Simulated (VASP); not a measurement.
VASP runs on W₂C share one base input (PBEsol GGA, plane waves, VASP's PBE PAW potentials (set 64)) and change the settings named in each case.

**POSCAR**
```
W2C
16.5413520
  0.1889613376   0.0000000000   0.0000000000
 -0.0944806688   0.1636453296   0.0000000000
  0.0000000000   0.0000000000   1.0000000000
C W
1 2
Cartesian
  0.0000000000   0.0000000000   0.5000000000
 -0.0000000945   0.1090969409   0.5768180000
  0.0944807633   0.0545483887   0.4231820000
```

File KPOINTS:
```
Regular mesh
0
G
  10 10 1
0 0 0
```

### INCAR
```
SYSTEM = W2C
PREC = Accurate
ENCUT = 400
EDIFF = 1E-6
NELM = 100
ALGO = Normal
LREAL = .FALSE.
LASPH = .TRUE.
ISMEAR = 0
SIGMA = 0.2
GGA = PS
LMAXMIX = 6
LWAVE = .FALSE.
LCHARG = .FALSE.
ISIF = 2
```

POTCAR, in this order: C W_sv (PBE.64 set). Program: vasp_std.

```tsv
change	E(σ→0) (eV/atom)	−TS (eV)
base run	-11.0019	-0.0488
EDIFF = 1E-09, ENCUT = 560, KPOINTS 14×14×1 Γ-centred mesh	-11.0006	-0.0461
EDIFF = 1E-04, ENCUT = 200, KPOINTS 2×2×1 Γ-centred mesh	-10.4241	-0.0215
ENCUT = 320, KPOINTS 2×2×1 Γ-centred mesh	-10.3632	-0.0322
ENCUT = 320, GGA removed, SIGMA = 0.136, KPOINTS 6×6×1 Γ-centred mesh, POTCAR C W_sv (LDA.64 set)	-11.3099	[?]
ENCUT = 280, KPOINTS 4×4×1 Γ-centred mesh	-11.0022	-0.0605
ENCUT = 240, GGA removed, KPOINTS 3×3×1 Γ-centred mesh, POTCAR C W_sv (LDA.64 set)	-11.2448	-0.0863
```

### Question
Complete the blanks.

### Answer

- ENCUT = 320, GGA removed, SIGMA = 0.136, KPOINTS 6×6×1 Γ-centred mesh, POTCAR C W_sv (LDA.64 set), −TS (eV): -0.0231

Energies of different potentials or functionals have different zeros.  The cell holds a wide vacuum, so values per volume refer to the whole cell. Unless said otherwise, spin-orbit coupling is left out, though it shifts the bands of the heavy elements here.

Left out are runs that ran out of time, are held back, or changed the cell or the kind of run, fixed moments of cells without a moment, rows past the twelfth, gaps on odd meshes, pressures of charged cells and columns that move by less than the noise.

The cell is a sheet or thin cut with vacuum, built from a generated structure.
